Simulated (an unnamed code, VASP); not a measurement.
# H51C25S10N15O23F10: VASP beside the unnamed code

Aim: how closely do two programs agree when they are given the same cell, functional and k mesh? Of the first pair: The structure shown is the start of the unnamed-code relaxation below; VASP solves that cell, so the two are compared at the walk's first step.

Main program and level: unnamed code; plane waves, with VASP 6.6.1 beside it; PBEsol.

### 1. The starting structure

The cell holds 134 atoms: 25 C, 15 N, 51 H, 10 S, 23 O and 10 F. Cell: a = 11.759 Å, b = 11.759 Å, c = 11.759 Å, α = 90.0°, β = 90.0°, γ = 90.0°.

### 2. The unnamed code: relaxation, PBEsol

The unnamed code runs on its default PAW (the set named soft_2) files.

The two programs are compared at the cell with which this relaxation starts, whose forces are those of its first step.

Input file input.yaml:

```yaml
crystal:
  lattice:
    - [11.75894, 0.0, 0.0]
    - [0.0, 11.75894, 0.0]
    - [0.0, 0.0, 11.75894]
  atoms:
    - { symbol: C, position: [0.21966, 0.7641, 0.93053] }
    - { symbol: "N", position: [0.32254, 0.75953, 0.85885] }
    - { symbol: C, position: [0.32739, 0.71107, 0.75423] }
    - { symbol: C, position: [0.42214, 0.75485, 0.70423] }
    - { symbol: "N", position: [0.46034, 0.84302, 0.76979] }
    - { symbol: C, position: [0.53719, 0.92579, 0.72332] }
    - { symbol: C, position: [0.40254, 0.83769, 0.8672] }
    - { symbol: H, position: [0.20966, 0.83973, 0.98425] }
    - { symbol: H, position: [0.2211, 0.70249, 0.00015] }
    - { symbol: H, position: [0.14466, 0.76134, 0.88208] }
    - { symbol: H, position: [0.26509, 0.64431, 0.73519] }
    - { symbol: H, position: [0.46503, 0.74388, 0.61845] }
    - { symbol: H, position: [0.5275, 0.94974, 0.63093] }
    - { symbol: H, position: [0.62213, 0.90477, 0.74667] }
    - { symbol: H, position: [0.51995, 0.00161, 0.77146] }
    - { symbol: H, position: [0.40956, 0.89214, 0.94648] }
    - { symbol: C, position: [0.56074, 0.16251, 0.35414] }
    - { symbol: "N", position: [0.48565, 0.15671, 0.25331] }
    - { symbol: C, position: [0.52482, 0.14999, 0.13789] }
    - { symbol: C, position: [0.4279, 0.15702, 0.07876] }
    - { symbol: "N", position: [0.33935, 0.13069, 0.15176] }
    - { symbol: C, position: [0.2222, 0.11162, 0.1179] }
    - { symbol: C, position: [0.38001, 0.11562, 0.2565] }
    - { symbol: H, position: [0.63021, 0.09723, 0.34045] }
    - { symbol: H, position: [0.51154, 0.1298, 0.42149] }
    - { symbol: H, position: [0.58985, 0.24946, 0.37066] }
    - { symbol: H, position: [0.61045, 0.16179, 0.12543] }
    - { symbol: H, position: [0.40823, 0.17017, 0.99206] }
    - { symbol: H, position: [0.15926, 0.17255, 0.14422] }
    - { symbol: H, position: [0.18199, 0.03377, 0.15829] }
    - { symbol: H, position: [0.22659, 0.10683, 0.02074] }
    - { symbol: H, position: [0.3273, 0.10629, 0.33648] }
    - { symbol: C, position: [0.99935, 0.44535, 0.5384] }
    - { symbol: "N", position: [0.92541, 0.54464, 0.54381] }
    - { symbol: C, position: [0.83554, 0.56867, 0.47315] }
    - { symbol: C, position: [0.79068, 0.66812, 0.51121] }
    - { symbol: "N", position: [0.86646, 0.70887, 0.58993] }
    - { symbol: C, position: [0.83565, 0.81156, 0.64879] }
    - { symbol: C, position: [0.93545, 0.62825, 0.61882] }
    - { symbol: H, position: [0.97448, 0.4046, 0.62354] }
    - { symbol: H, position: [0.09226, 0.46452, 0.53375] }
    - { symbol: H, position: [0.97566, 0.38946, 0.4682] }
    - { symbol: H, position: [0.80387, 0.50734, 0.40994] }
    - { symbol: H, position: [0.73562, 0.72906, 0.47173] }
    - { symbol: H, position: [0.86252, 0.81809, 0.73586] }
    - { symbol: H, position: [0.74279, 0.824, 0.65979] }
    - { symbol: H, position: [0.87274, 0.88115, 0.60136] }
    - { symbol: H, position: [0.9962, 0.62998, 0.68803] }
    - { symbol: C, position: [0.23256, 0.36897, 0.86867] }
    - { symbol: "N", position: [0.35065, 0.40278, 0.84955] }
    - { symbol: C, position: [0.42675, 0.44886, 0.92913] }
    - { symbol: C, position: [0.5237, 0.47268, 0.86465] }
    - { symbol: "N", position: [0.49541, 0.46254, 0.75172] }
    - { symbol: C, position: [0.57927, 0.4863, 0.66254] }
    - { symbol: C, position: [0.39834, 0.40324, 0.7455] }
    - { symbol: H, position: [0.22309, 0.29172, 0.92084] }
    - { symbol: H, position: [0.19794, 0.33806, 0.78759] }
    - { symbol: H, position: [0.17447, 0.43804, 0.89465] }
    - { symbol: H, position: [0.41283, 0.45192, 0.02136] }
    - { symbol: H, position: [0.60458, 0.50906, 0.88513] }
    - { symbol: H, position: [0.6697, 0.4648, 0.67831] }
    - { symbol: H, position: [0.58164, 0.57399, 0.64815] }
    - { symbol: H, position: [0.55438, 0.44151, 0.58885] }
    - { symbol: H, position: [0.36609, 0.37014, 0.66695] }
    - { symbol: C, position: [0.01194, 0.73318, 0.22798] }
    - { symbol: "N", position: [0.95335, 0.84192, 0.24792] }
    - { symbol: C, position: [0.95192, 0.89216, 0.35368] }
    - { symbol: C, position: [0.91623, 0.00306, 0.331] }
    - { symbol: "N", position: [0.89799, 0.00744, 0.21675] }
    - { symbol: C, position: [0.84865, 0.1044, 0.16299] }
    - { symbol: C, position: [0.90723, 0.90919, 0.16832] }
    - { symbol: H, position: [0.1028, 0.75121, 0.24875] }
    - { symbol: H, position: [0.99797, 0.70098, 0.13891] }
    - { symbol: H, position: [0.98643, 0.66603, 0.29075] }
    - { symbol: H, position: [0.99227, 0.85179, 0.42694] }
    - { symbol: H, position: [0.91489, 0.0816, 0.3835] }
    - { symbol: H, position: [0.92372, 0.1481, 0.13665] }
    - { symbol: H, position: [0.79817, 0.15116, 0.22403] }
    - { symbol: H, position: [0.79339, 0.07493, 0.08798] }
    - { symbol: H, position: [0.88095, 0.88814, 0.08572] }
    - { symbol: "N", position: [0.56794, 0.69237, 0.23522] }
    - { symbol: S, position: [0.51382, 0.68205, 0.11546] }
    - { symbol: O, position: [0.57, 0.74045, 0.02819] }
    - { symbol: O, position: [0.39138, 0.67804, 0.09697] }
    - { symbol: F, position: [0.55744, 0.55378, 0.09877] }
    - { symbol: S, position: [0.56679, 0.82211, 0.27173] }
    - { symbol: O, position: [0.61656, 0.85228, 0.37873] }
    - { symbol: O, position: [0.586, 0.90906, 0.18256] }
    - { symbol: F, position: [0.43322, 0.84716, 0.29661] }
    - { symbol: "N", position: [0.91793, 0.39578, 0.04699] }
    - { symbol: S, position: [0.82986, 0.4286, 0.14095] }
    - { symbol: O, position: [0.71916, 0.3749, 0.11302] }
    - { symbol: O, position: [0.83307, 0.53716, 0.19764] }
    - { symbol: F, position: [0.86536, 0.34629, 0.24329] }
    - { symbol: S, position: [0.9024, 0.47635, 0.93369] }
    - { symbol: O, position: [0.90019, 0.6002, 0.94432] }
    - { symbol: O, position: [0.97429, 0.44339, 0.8422] }
    - { symbol: F, position: [0.77728, 0.44377, 0.88662] }
    - { symbol: "N", position: [0.08538, 0.04632, 0.60433] }
    - { symbol: S, position: [0.16303, 0.116, 0.52369] }
    - { symbol: O, position: [0.11722, 0.12774, 0.40429] }
    - { symbol: O, position: [0.28446, 0.1135, 0.53494] }
    - { symbol: F, position: [0.12847, 0.24183, 0.56229] }
    - { symbol: S, position: [0.14719, 0.93515, 0.64273] }
    - { symbol: O, position: [0.09604, 0.87549, 0.73707] }
    - { symbol: O, position: [0.1917, 0.85544, 0.55977] }
    - { symbol: F, position: [0.26098, 0.99454, 0.69416] }
    - { symbol: "N", position: [0.8411, 0.21268, 0.67855] }
    - { symbol: S, position: [0.8143, 0.1762, 0.80423] }
    - { symbol: O, position: [0.72424, 0.24419, 0.84704] }
    - { symbol: O, position: [0.90446, 0.15691, 0.88359] }
    - { symbol: F, position: [0.76044, 0.05552, 0.808] }
    - { symbol: S, position: [0.74264, 0.18444, 0.59592] }
    - { symbol: O, position: [0.63099, 0.19766, 0.64368] }
    - { symbol: O, position: [0.75815, 0.22873, 0.4832] }
    - { symbol: F, position: [0.75455, 0.05926, 0.57301] }
    - { symbol: "N", position: [0.3309, 0.46262, 0.25188] }
    - { symbol: S, position: [0.3801, 0.45767, 0.37796] }
    - { symbol: O, position: [0.31048, 0.49012, 0.47148] }
    - { symbol: O, position: [0.493, 0.50249, 0.38943] }
    - { symbol: F, position: [0.40572, 0.32621, 0.40334] }
    - { symbol: S, position: [0.20114, 0.43362, 0.24854] }
    - { symbol: O, position: [0.11411, 0.49468, 0.31921] }
    - { symbol: O, position: [0.16324, 0.41889, 0.1333] }
    - { symbol: F, position: [0.19332, 0.30559, 0.29676] }
    - { symbol: O, position: [0.40769, 0.17062, 0.71258] }
    - { symbol: H, position: [0.48776, 0.15854, 0.6866] }
    - { symbol: H, position: [0.35462, 0.15912, 0.64713] }
    - { symbol: O, position: [0.62295, 0.95831, 0.96235] }
    - { symbol: H, position: [0.59515, 0.93036, 0.0377] }
    - { symbol: H, position: [0.67659, 0.90135, 0.92903] }
    - { symbol: O, position: [0.74527, 0.75569, 0.89249] }
    - { symbol: H, position: [0.80748, 0.70231, 0.91512] }
    - { symbol: H, position: [0.67824, 0.7444, 0.9436] }
kpoints:
  mp_grid: { grid: [1, 1, 1] }
hamiltonian:
  xc: pbesol
scf:
  occupations: { method: fixed }
output:
  forces: true
relax:
  f_tol: 0.03
  max_steps: 200
```

On the command line:

```console
dft run input.yaml --threads 4 --pin off --max-ram 8192MiB --backend cpu --events-out ev --progress --plain --runs-dir out
```

Numbers of over 12 decimals in the logs are rounded to 6 here.

Log:

```text
Engine: dft, aarch64-unknown-linux-gnu
Pseudopotentials: kind: paw
Pseudopotential: C, paw, valence charge 4, recommended cutoff 420 eV (normal), C.paw
Pseudopotential: N, paw, valence charge 5, recommended cutoff 420 eV (normal), N.paw
Pseudopotential: H, paw, valence charge 1, recommended cutoff 420 eV (normal), H.paw
Pseudopotential: S, paw, valence charge 6, recommended cutoff 420 eV (normal), S.paw
Pseudopotential: O, paw, valence charge 6, recommended cutoff 420 eV (normal), O.paw
Pseudopotential: F, paw, valence charge 7, recommended cutoff 420 eV (normal), F.paw
Functional definition: PBEsol
  exchange = pbesol_x
  correlation = pbesol_c
Crystal: 134 atoms, lattice volume = 1625.940 Å³
Basis set: ecut = 420 eV, 31799 PW (Γ), exchange–correlation on 160×160×160 points (8 copies of the dense FFT grid, shifted against one another)
Bands: 381, of which v1, the nominal top of the filled ones, is band 247 counted from 1 (246 counted from 0)
Symmetry: 1 space group operations
Space group: P1 (ITA 1), of the structure as read, at distance tolerance 1.2e-4 Å
k-points: 1
Non-local potential: C, projectors of the file, l = 0: 2, l = 1: 2, l = 2: 1
Non-local potential: N, projectors of the file, l = 0: 2, l = 1: 2, l = 2: 1
Non-local potential: H, projectors of the file, l = 0: 2, l = 1: 1
Non-local potential: S, projectors of the file, l = 0: 2, l = 1: 2, l = 2: 2
Non-local potential: O, projectors of the file, l = 0: 2, l = 1: 2, l = 2: 1
Non-local potential: F, projectors of the file, l = 0: 2, l = 1: 2, l = 2: 1
PAW form: soft (Blöchl's): semilocal exchange-correlation on the pseudo side does not see the compensation charge
PAW frozen core: C, regenerated for the run's functional, and the local potential with it (the file was generated under x = pbe(κ = 0.804, μ = 0.219515), c = pbe(β = 0.066725))
PAW frozen core: N, regenerated for the run's functional, and the local potential with it (the file was generated under x = pbe(κ = 0.804, μ = 0.219515), c = pbe(β = 0.066725))
PAW frozen core: S, regenerated for the run's functional, and the local potential with it (the file was generated under x = pbe(κ = 0.804, μ = 0.219515), c = pbe(β = 0.066725))
PAW frozen core: O, regenerated for the run's functional, and the local potential with it (the file was generated under x = pbe(κ = 0.804, μ = 0.219515), c = pbe(β = 0.066725))
PAW frozen core: F, regenerated for the run's functional, and the local potential with it (the file was generated under x = pbe(κ = 0.804, μ = 0.219515), c = pbe(β = 0.066725))
PAW one-centre angular grid: C, 110 points (default); XC on 64 Gauss nodes
PAW one-centre angular grid: N, 110 points (default); XC on 64 Gauss nodes
PAW one-centre angular grid: H, 110 points (default); XC on 64 Gauss nodes
PAW one-centre angular grid: S, 110 points (default); XC on 64 Gauss nodes
PAW one-centre angular grid: O, 110 points (default); XC on 64 Gauss nodes
PAW one-centre angular grid: F, 110 points (default); XC on 64 Gauss nodes
Initial density: superposition of atomic densities (neutral atoms: chi_scale 0, normalization atom), corrected by the library's trained network
Initial wavefunctions: pseudopotential atomic-orbital guess
Functional: x = pbesol(κ = 0.804, μ = 0.123457), c = pbesol(β = 0.046)
SCF iter   1: F=—  HF=-42375.825526 eV  |F-HF|=—  |Δ(HF+E_count)|=         —  Δρ=9.25e-3  dr2=1.19e0  ethr=1.77e-3  ⟨swp⟩=5.0  Hψ=1307  notcnv=0  defer=129
preconditioner: auto → Resta (q_TF=auto, 2.237 Å⁻¹)  ε∞=2.6  [insulator: Δε(μ)=3.866 eV  Ē_g=15.899 eV  n_scr=304 (ndim 8)  ℏωp=20.0 eV  f_vac=0.271  ε∞_Penn≈2.6]
SCF iter   2: F=—  HF=-42375.526334 eV  |F-HF|=—  |Δ(HF+E_count)|=   2.99e-1  Δρ=3.26e-3  dr2=1.68e-1  ethr=2.42e-4  ⟨swp⟩=2.0  Hψ=612  notcnv=0  defer=131
SCF iter   3: F=—  HF=-42375.527716 eV  |F-HF|=—  |Δ(HF+E_count)|=   1.38e-3  Δρ=1.55e-3  dr2=4.99e-2  ethr=3.40e-5  ⟨swp⟩=2.0  Hψ=484  notcnv=0  defer=73
automatic band count: iteration 3 solves 322 bands in place of 381: the levels show a gap, and the empty bands left out lie too high to hold charge; the band table lists the bands solved (type scf.n_extra_bands for more)
SCF iter   4: F=—  HF=-42375.529854 eV  |F-HF|=—  |Δ(HF+E_count)|=   2.14e-3  Δρ=7.31e-4  dr2=1.02e-2  ethr=1.01e-5  ⟨swp⟩=3.0  Hψ=477  notcnv=0  defer=73
SCF iter   5: F=—  HF=-42375.529437 eV  |F-HF|=—  |Δ(HF+E_count)|=   4.18e-4  Δρ=2.82e-4  dr2=1.57e-3  ethr=2.07e-6  ⟨swp⟩=2.0  Hψ=546  notcnv=0  defer=73
SCF iter   6: F=—  HF=-42375.529744 eV  |F-HF|=—  |Δ(HF+E_count)|=   3.07e-4  Δρ=1.32e-4  dr2=3.01e-4  ethr=3.18e-7  ⟨swp⟩=2.0  Hψ=476  notcnv=0  defer=73
SCF iter   7: F=—  HF=-42375.529784 eV  |F-HF|=—  |Δ(HF+E_count)|=   4.01e-5  Δρ=5.76e-5  dr2=5.41e-5  ethr=6.10e-8  ⟨swp⟩=3.0  Hψ=485  notcnv=0  defer=73
[...]
- { symbol: H, position: [0.521704, 0.190801, 0.962509] }
    - { symbol: H, position: [0.259537, 0.095392, 0.083445] }
    - { symbol: H, position: [0.362652, -0.014211, 0.110010] }
    - { symbol: H, position: [0.363946, 0.060517, -0.023690] }
    - { symbol: H, position: [0.374647, 0.159200, 0.290613] }
    - { symbol: C, position: [0.971177, 0.435677, 0.596921] }
    - { symbol: N, position: [0.915402, 0.531079, 0.541857] }
    - { symbol: C, position: [0.828823, 0.522976, 0.463839] }
    - { symbol: C, position: [0.799735, 0.631274, 0.433829] }
    - { symbol: N, position: [0.869600, 0.702997, 0.494373] }
    - { symbol: C, position: [0.869278, 0.826405, 0.488805] }
    - { symbol: C, position: [0.939504, 0.640598, 0.559126] }
    - { symbol: H, position: [1.030135, 0.468916, 0.660993] }
    - { symbol: H, position: [0.017759, 0.386020, 0.533168] }
    - { symbol: H, position: [0.907269, 0.380703, 0.637420] }
    - { symbol: H, position: [0.796099, 0.440406, 0.438104] }
    - { symbol: H, position: [0.734894, 0.663052, 0.375868] }
    - { symbol: H, position: [0.882732, 0.861661, 0.574114] }
    - { symbol: H, position: [0.786494, 0.854299, 0.456045] }
    - { symbol: H, position: [0.938184, 0.856811, 0.433250] }
    - { symbol: H, position: [1.003648, 0.674612, 0.616607] }
    - { symbol: C, position: [0.131469, 0.271562, 0.914600] }
    - { symbol: N, position: [0.235467, 0.335252, 0.894393] }
    - { symbol: C, position: [0.276180, 0.422485, 0.960748] }
    - { symbol: C, position: [0.375488, 0.458034, 0.912200] }
    - { symbol: N, position: [0.392748, 0.392069, 0.817161] }
    - { symbol: C, position: [0.486781, 0.402212, 0.737723] }
    - { symbol: C, position: [0.307025, 0.317938, 0.807852] }
    - { symbol: H, position: [0.126569, 0.251328, 1.005750] }
    - { symbol: H, position: [0.133321, 0.193127, 0.863923] }
    - { symbol: H, position: [0.056896, 0.323178, 0.891918] }
    - { symbol: H, position: [0.231837, 0.450661, 0.037142] }
    - { symbol: H, position: [0.436457, 0.522160, 0.939467] }
    - { symbol: H, position: [0.563116, 0.427901, 0.784988] }
    - { symbol: H, position: [0.466195, 0.465268, 0.671608] }
    - { symbol: H, position: [0.503033, 0.319426, 0.697602] }
    - { symbol: H, position: [0.297414, 0.254329, 0.740994] }
    - { symbol: C, position: [0.080601, 0.732284, 0.231998] }
    - { symbol: N, position: [1.042121, 0.849580, 0.222487] }
    - { symbol: C, position: [1.103474, 0.943720, 0.254731] }
    - { symbol: C, position: [1.038886, 0.036840, 0.229447] }
    - { symbol: N, position: [0.939198, -0.00265701, 0.182621] }
    - { symbol: C, position: [0.845571, 0.067441, 0.142295] }
    - { symbol: C, position: [0.942383, 0.883523, 0.179328] }
    - { symbol: H, position: [0.158357, 0.720715, 0.181516] }
[...]
- { symbol: H, position: [0.775075, 0.012541, 0.114891] }
    - { symbol: H, position: [0.874116, 0.828838, 0.146614] }
    - { symbol: N, position: [0.552426, 0.724198, 0.268100] }
    - { symbol: S, position: [0.474875, 0.683550, 0.166377] }
    - { symbol: O, position: [0.544388, 0.638707, 0.075606] }
    - { symbol: O, position: [0.379988, 0.756000, 0.138825] }
    - { symbol: F, position: [0.417802, 0.572403, 0.218835] }
    - { symbol: S, position: [0.525212, 0.837081, 0.336099] }
    - { symbol: O, position: [0.598448, 0.840733, 0.433802] }
    - { symbol: O, position: [0.514410, 0.937627, 0.266644] }
    - { symbol: F, position: [0.401014, 0.817568, 0.386574] }
    - { symbol: N, position: [0.955226, 0.487575, -0.033524] }
    - { symbol: S, position: [0.861566, 0.475083, 0.064205] }
    - { symbol: O, position: [0.749636, 0.450480, 0.021657] }
    - { symbol: O, position: [0.872848, 0.555091, 0.155874] }
    - { symbol: F, position: [0.907601, 0.358247, 0.113225] }
    - { symbol: S, position: [0.958958, 0.594462, 0.888677] }
    - { symbol: O, position: [0.934034, 0.702803, 0.941834] }
    - { symbol: O, position: [1.056835, 0.588086, 0.815623] }
    - { symbol: F, position: [0.852389, 0.577968, 0.803619] }
    - { symbol: N, position: [0.175004, -0.025211, 0.553355] }
    - { symbol: S, position: [0.239566, 0.086849, 0.518557] }
    - { symbol: O, position: [0.285678, 0.070554, 0.406675] }
    - { symbol: O, position: [0.311213, 0.138193, 0.604073] }
    - { symbol: F, position: [0.139575, 0.177456, 0.502422] }
    - { symbol: S, position: [0.111936, 0.961668, 0.671456] }
    - { symbol: O, position: [0.077625, 0.844969, 0.683608] }
    - { symbol: O, position: [0.162512, 1.019096, 0.767073] }
    - { symbol: F, position: [-0.00405092, 1.028934, 0.650049] }
    - { symbol: N, position: [0.806054, 0.213783, 0.674113] }
    - { symbol: S, position: [0.772371, 0.172625, 0.797499] }
    - { symbol: O, position: [0.654290, 0.187156, 0.827703] }
    - { symbol: O, position: [0.858185, 0.208631, 0.875974] }
    - { symbol: F, position: [0.786549, 0.036788, 0.790103] }
    - { symbol: S, position: [0.729241, 0.190645, 0.566204] }
    - { symbol: O, position: [0.608218, 0.188562, 0.583751] }
    - { symbol: O, position: [0.774865, 0.255105, 0.472675] }
    - { symbol: F, position: [0.760153, 0.061423, 0.534996] }
    - { symbol: N, position: [0.269946, 0.393234, 0.365356] }
    - { symbol: S, position: [0.275257, 0.489620, 0.459038] }
    - { symbol: O, position: [0.189653, 0.576876, 0.452765] }
    - { symbol: O, position: [0.391412, 0.519971, 0.481942] }
    - { symbol: F, position: [0.240039, 0.417722, 0.570497] }
    - { symbol: S, position: [0.174311, 0.387137, 0.271617] }
    - { symbol: O, position: [0.158459, 0.488538, 0.205110] }
    - { symbol: O, position: [0.184807, 0.280289, 0.212471] }
    - { symbol: F, position: [0.057875, 0.374762, 0.341917] }
    - { symbol: O, position: [0.444398, 0.074120, 0.797049] }
    - { symbol: H, position: [0.520449, 0.106082, 0.784592] }
    - { symbol: H, position: [0.403989, 0.084599, 0.724933] }
    - { symbol: O, position: [0.585606, 0.935466, 1.029588] }
    - { symbol: H, position: [0.560246, 0.938198, 0.108962] }
    - { symbol: H, position: [0.647626, 0.877841, 1.030002] }
    - { symbol: O, position: [0.742891, 0.771328, 1.050852] }
    - { symbol: H, position: [0.803763, 0.741223, 1.001343] }
    - { symbol: H, position: [0.690362, 0.707894, 1.065464] }
```

Wall time 20 min (4 threads of Arm Neoverse V2, shared host); peak memory 1.8 GiB.

Reading the cycles: dr2 is the Hartree energy of the density residual (eV), the measure of convergence; HF is the Harris–Foulkes estimate of the energy, which meets the free energy F at convergence.

[end of part 1 of 2]

[Lines on the potential files, build, host, timing and source positions are cut from VASP's logs without a mark.]

[Logs are printed without paths, hosts, clocks, repeated set-up lines and the standing remarks that a program may print on its own settings, such as how far it seeks lower states.]

[Hosts, paths, dates, database ids (printed as entryN), source tags and the programs' standing remarks are cut or masked in the printed files.]

[VASP runs that did not converge can be left out without a line of their own.]
